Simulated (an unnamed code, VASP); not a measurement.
# TiTeSe in two plane-wave programs, part 2 of 2

One calculation is typed for both programs; each brings its own data sets. How far apart do they land? The cell is taken from a series of runs on this material, whose earlier steps may have relaxed, scaled, displaced or heated it; both programs get it as it stands.

VASP 6.6.1 and the unnamed code.

So far: Starting point; VASP: zone-centre phonons, PBEsol.

## Step 3: unnamed code: zone-centre phonons, PBEsol

Level of this step: the unnamed code beside VASP: Kohn-Sham DFT, plane waves, PBEsol (unnamed code).

The unnamed code runs on its PAW soft_1 files.

The same cell, functional, mesh and smearing now go to the unnamed code, which takes its cutoff from its data sets.

Input file input.yaml:

```yaml
crystal:
  lattice:
    - [3.6771289555, 0.0, 0.0]
    - [-1.8385644778, 3.0917350374, 0.0]
    - [0.0, 0.0, 30.0]
  atoms:
    - { symbol: Ti, position: [-0.0006743004, -0.0013486007, 0.3370814185] }
    - { symbol: Se, position: [0.3361286155, 0.672257231, 0.3836105187] }
    - { symbol: Te, position: [0.6645456848, 0.3290913697, 0.2759747295] }
  periodic: [true, true, false]
kpoints:
  mp_grid: { grid: [15, 15, 1] }
hamiltonian:
  xc: pbesol
  pseudopotentials: { kind: paw, paw: { folder: soft_1 }, xc_functional: pbe }
scf:
  occupations: { method: methfessel_paxton, width: 0.2 }
output:
  eigenvalues: true
phonons:
  method: dfpt
```

Run with:

```sh
$ dft run input.yaml --threads 4 --pin off --max-ram 16384MiB --backend cpu --events-out ev --progress --plain --runs-dir out
```

Numbers of over 12 decimals in the logs are rounded to 6 here.

The log of the run:

```text
zone centre: on kpoints.mp_grid the ground state, and the responses unless they are solved on pairs of k-points, stand on 64 of the mesh's 225 k-points, reduced under 2 symmetry operations, with k and −k counted as one. Each operation leaves every solved displacement unchanged or reverses it
Engine: dft, aarch64-unknown-linux-gnu
Pseudopotentials: kind: paw
Pseudopotential: Ti, paw, valence charge 12, recommended cutoff 420 eV (normal), soft_1/Ti.paw
Pseudopotential: Se, paw, valence charge 16, recommended cutoff 420 eV (normal), soft_1/Se.paw
Pseudopotential: Te, paw, valence charge 16, recommended cutoff 420 eV (normal), soft_1/Te.paw
Functional definition: PBEsol
  exchange = pbesol_x
  correlation = pbesol_c
Crystal: 3 atoms, lattice volume = 341.061 Å³
Basis set: ecut = 420 eV, 6605 PW (Γ), exchange–correlation on 50×50×432 points (8 copies of the dense FFT grid, shifted against one another)
Bands: 27, of which v1, the nominal top of the filled ones, is band 22 counted from 1 (21 counted from 0)
Symmetry: 2 space group operations
k-points: 64 of 225 (time reversal used)
Non-local potential: Ti, projectors of the file, l = 0: 3, l = 1: 2, l = 2: 3, l = 3: 1
Non-local potential: Se, projectors of the file, l = 0: 2, l = 1: 2, l = 2: 3, l = 3: 1
Non-local potential: Te, projectors of the file, l = 0: 2, l = 1: 2, l = 2: 2, l = 3: 1
PAW form: soft (Blöchl's): semilocal exchange-correlation on the pseudo side does not see the compensation charge
PAW frozen core: Ti, regenerated for the run's functional, and the local potential with it (the file was generated under x = pbe(κ = 0.804, μ = 0.219515), c = pbe(β = 0.066725))
PAW frozen core: Se, regenerated for the run's functional, and the local potential with it (the file was generated under x = pbe(κ = 0.804, μ = 0.219515), c = pbe(β = 0.066725))
PAW frozen core: Te, regenerated for the run's functional, and the local potential with it (the file was generated under x = pbe(κ = 0.804, μ = 0.219515), c = pbe(β = 0.066725))
PAW one-centre angular grid: Ti, 590 points (default); XC on 64 Gauss nodes
PAW one-centre angular grid: Se, 590 points (default); XC on 64 Gauss nodes
PAW one-centre angular grid: Te, 590 points (default); XC on 64 Gauss nodes
Initial density: superposition of atomic densities (neutral atoms: chi_scale 0, normalization atom)
Initial wavefunctions: pseudopotential atomic-orbital guess
Functional: x = pbesol(κ = 0.804, μ = 0.123457), c = pbesol(β = 0.046)
SCF iter   1: F=—  HF=-14802.906678 eV  |F-HF|=—  |Δ(HF+E_count)|=         —  Δρ=1.69e-2  dr2=1.98e0  ethr=3.10e-3  ⟨swp⟩=13.4  Hψ=11465  notcnv=0
preconditioner: auto → LDOS  [metal: Δε(μ)=0.005 eV  Ē_g=7.048 eV  σ=0.200 eV  W_gap=0.02  n_scr=18 (ndim 8)  ℏωp=8.0 eV  f_vac=0.754  D(μ)=1.23/eV (n_scr^D=6)  β→1.0]
SCF iter   2: F=—  HF=-14803.272496 eV  |F-HF|=—  |Δ(HF+E_count)|=   3.66e-1  S|Δr|=    0.00e0  Δρ=1.45e-2  dr2=5.78e0  ethr=3.10e-3  ⟨swp⟩=4.9  Hψ=4927  notcnv=0  recentre
SCF iter   3: F=—  HF=-14802.460133 eV  |F-HF|=—  |Δ(HF+E_count)|=   8.12e-1  S|Δr|=    0.00e0  Δρ=4.68e-3  dr2=3.80e-1  ethr=3.10e-3  ⟨swp⟩=4.2  Hψ=4395  notcnv=0
SCF iter   4: F=—  HF=-14802.424098 eV  |F-HF|=—  |Δ(HF+E_count)|=   3.60e-2  S|Δr|=    0.00e0  Δρ=2.11e-3  dr2=2.42e-2  ethr=8.63e-4  ⟨swp⟩=2.0  Hψ=2492  notcnv=0
SCF iter   5: F=—  HF=-14802.422725 eV  |F-HF|=—  |Δ(HF+E_count)|=   1.37e-3  S|Δr|=    0.00e0  Δρ=6.14e-4  dr2=1.68e-3  ethr=5.49e-5  ⟨swp⟩=3.2  Hψ=3292  notcnv=0
SCF iter   6: F=—  HF=-14802.422536 eV  |F-HF|=—  |Δ(HF+E_count)|=   1.89e-4  S|Δr|=    0.00e0  Δρ=2.51e-4  dr2=1.62e-4  ethr=3.81e-6  ⟨swp⟩=3.4  Hψ=3526  notcnv=0
SCF iter   7: F=—  HF=-14802.422590 eV  |F-HF|=—  |Δ(HF+E_count)|=   5.46e-5  S|Δr|=    0.00e0  Δρ=4.80e-5  dr2=9.89e-6  ethr=3.68e-7  ⟨swp⟩=3.1  Hψ=3146  notcnv=0
SCF iter   8: F=—  HF=-14802.422591 eV  |F-HF|=—  |Δ(HF+E_count)|=   3.78e-7  S|Δr|=    0.00e0  Δρ=1.43e-5  dr2=7.80e-7  ethr=2.25e-8  ⟨swp⟩=3.2  Hψ=2947  notcnv=0
SCF iter   9: F=—  HF=-14802.422650 eV  |F-HF|=—  |Δ(HF+E_count)|=   5.94e-5  S|Δr|=    0.00e0  Δρ=3.20e-6  dr2=4.84e-8  ethr=1.77e-9  ⟨swp⟩=2.9  Hψ=3393  notcnv=0
SCF iter  10: F=—  HF=-14802.422650 eV  |F-HF|=—  |Δ(HF+E_count)|=   2.27e-7  S|Δr|=    0.00e0  Δρ=1.19e-6  dr2=7.14e-9  ethr=1.10e-10  ⟨swp⟩=3.1  Hψ=3638  notcnv=0
SCF iter  11: F=—  HF=-14802.422650 eV  |F-HF|=—  |Δ(HF+E_count)|=   3.09e-8  S|Δr|=    0.00e0  Δρ=2.22e-7  dr2=1.07e-10  ethr=1.62e-11  ⟨swp⟩=3.7  Hψ=3835  notcnv=0
SCF iter  12: F=—  HF=-14802.422650 eV  |F-HF|=—  |Δ(HF+E_count)|=   3.87e-9  S|Δr|=    0.00e0  Δρ=5.18e-8  dr2=1.25e-11  ethr=1.00e-12  ⟨swp⟩=2.1  Hψ=2219  notcnv=0
SCF iter  13: F=-14802.422650 eV  HF=-14802.422650 eV  |F-HF|=0.00e0  |Δ(HF+E_count)|=  7.13e-10  S|Δr|=    0.00e0  Δρ=2.02e-8  dr2=4.58e-12  ethr=1.00e-12  ⟨swp⟩=13.8  Hψ=11624  notcnv=0
SCF 1 converged in 13 iterations: F = -14802.422650 eV  dr2 = 4.58e-12
  greatest PAW one-centre occupation: 1.000 electrons in one spin orbital (limit 2), on the Se atom at site 1 (counted from 0), in its partial waves of l = 2
DFPT response loops at Γ: preconditioner auto → none (partly filled bands, converged f_vac=0.762); β = 0.50; Broyden in place of MSR1
SCF converged after 13 iterations
Stability not checked: this state was not tested for a lower state beside it, because cold or Methfessel-Paxton smearing, or corrected tetrahedra, fill the levels in a way that the test cannot read (fill_not_monotonic; see scf.lower_state_search)
Free energy (F): -14802.422650 eV
Harris-Foulkes:  -14802.422650 eV  (|F-HF|=0.00e0)
Internal energy: -14802.423452 eV  (E = F + TS)
E sigma→0 (E₀):  -14802.422851 eV
Entropy (-TS):   0.000802 eV (0.267 meV/atom)
Fermi energy:    -4.929963 eV
Step filling:    the computed levels leave a gap of 0.0147 eV = 0.1 smearing widths at the electron count; against every level under it full and every level over it empty, smearing changes F+E_penalty+E_count by +0.701 meV and its σ→0 estimate by +0.500 meV
--- Per-component energies (eV) ---
  E_band       = -1453.673835
  E_kinetic    = 563.411077
  E_local      = -94731.854776  (includes V_loc(G=0)·N_el)
  E_nonlocal   = -222.728567
  E_hartree    = 47016.661155
  E_xc         = -321.455778
  E_vxc        = -337.320590  (∫ρ·V_xc dr)
  E_paw        = -7696.889569  (= ΣΔE_a)
  E_vpaw       = -758.503160  (= ΣTr[D̂ρ^β])
  E_aug_tail   = -0.000357  (compensation charges beyond the density's cutoff)
  E_ewald      = 40588.910715
  E_core_change = 1.522648  (= ΣΔE_core)
  E_smearing   = 0.000802  (= −TS)
  E_closure    = -0.000000  (closes the sum)
  Σ components = -14802.422650   (vs F -14802.422650, Δ=0.00e0)
--- Band table (eV; the first three rows and the last of 64) ---
  k-point 0: bands = [... 18 lower, -7.1756, -6.6833, -4.6654, -4.5508, -4.1360, -4.0634, -3.8457, -1.4550, ... 1 higher]
  k-point 1: bands = [... 18 lower, -7.3449, -6.4872, -4.8653, -4.8333, -4.3021, -3.9016, -3.7289, -1.6995, ... 1 higher]
  k-point 2: bands = [... 18 lower, -7.3360, -6.2727, -5.6254, -5.2000, -4.4135, -3.6872, -3.6396, -2.2366, ... 1 higher]
  k-point 63: bands = [... 18 lower, -7.9320, -7.8146, -7.0992, -6.6324, -4.3015, -3.7685, -3.6397, -2.6368, ... 1 higher]
--- Phonons (Γ-DFPT): 9 representative perturbations + reference, on 64 of 225 k-points (Σ response iterations 42) ---
  k mesh reduced under 2 symmetry operations, with k and −k counted as one. Each operation leaves every solved displacement unchanged or reverses it
  ASR residual: 6.116e-5 → 0.000e0 eV/Å²; symmetrization residual: 1.975e-5 eV/Å²
  ASR residual per site (eV/Å²): 6.12e-5 1.13e-5 1.31e-5
  Γ frequencies (cm⁻¹): 0.00 0.00 0.00 103.89 103.98 157.79 188.53 194.43 306.90
  non-analytic LO–TO correction: not included (Born effective charges unavailable; polar crystals: no LO–TO splitting at Γ)
```

The job ended after 2.9 min (4 threads of Arm Neoverse V2, shared host; peak memory 2.3 GiB).

## Step 4: Comparison

Known differences besides the potentials themselves: the unnamed code cuts the interaction across the vacuum, VASP repeats the sheet without a dipole correction; the data sets hold 44 valence electrons in the unnamed code (on its PAW soft_1 files) and 24 in VASP; the cutoff is 420 eV in the unnamed code and 500 eV in VASP; the unnamed code makes its cores anew for this functional, VASP keeps those of its PBE data sets. Total energies have different zeros and are not compared.

Compared:

| quantity | unnamed code | VASP | difference |
| --- | --- | --- | --- |
| optical mode 1 (cm⁻¹) | 103.9 | 104.2 | -0.29 % |
| optical mode 2 (cm⁻¹) | 104.0 | 104.6 | -0.60 % |
| optical mode 3 (cm⁻¹) | 157.8 | 157.9 | -0.04 % |
| optical mode 4 (cm⁻¹) | 188.5 | 189.6 | -0.55 % |
| optical mode 5 (cm⁻¹) | 194.4 | 197.8 | -1.72 % |
| optical mode 6 (cm⁻¹) | 306.9 | 307.7 | -0.27 % |

Modes are paired by rising frequency, not by their patterns, so a pair may set unlike modes beside each other; they are those without the splitting of longitudinal modes. Where the cell holds vacuum, a pressure given here is an average over it and none of the material.

## Step 5: Results

```yaml
r_m_s_difference_of_the_optical_zone_centre_modes_each_program_s_sorted_by_frequency_zone_centre_phonons_pbesol: 1.5 cm⁻¹
difference_in_optical_mode_5_zone_centre_phonons_pbesol: -1.7 %
```

What this shows: The r.m.s. difference of the optical zone-centre modes, each program's sorted by frequency is 1.5 cm⁻¹ (zone-centre phonons, PBEsol). The data sets hold unlike numbers of valence electrons (44 in the unnamed code and 24 in VASP), so part of the differences may come from the potentials. Among the rows given in per cent, the largest difference of the zone-centre phonons, PBEsol pair is in optical mode 5, -1.7 %. Such differences can come from data sets, numerical settings and the points named under the comparisons, not from the functional's error against experiment.

[Lines on the potential files, build, host, timing and source positions are cut from VASP's logs without a mark.]

[Logs are printed without paths, hosts, clocks, repeated set-up lines and the standing remarks that a program may print on its own settings, such as how far it seeks lower states.]

[Hosts, paths, dates, database ids (printed as entryN), source tags and the programs' standing remarks are cut or masked in the printed files.]

[VASP runs that did not converge can be left out without a line of their own.]
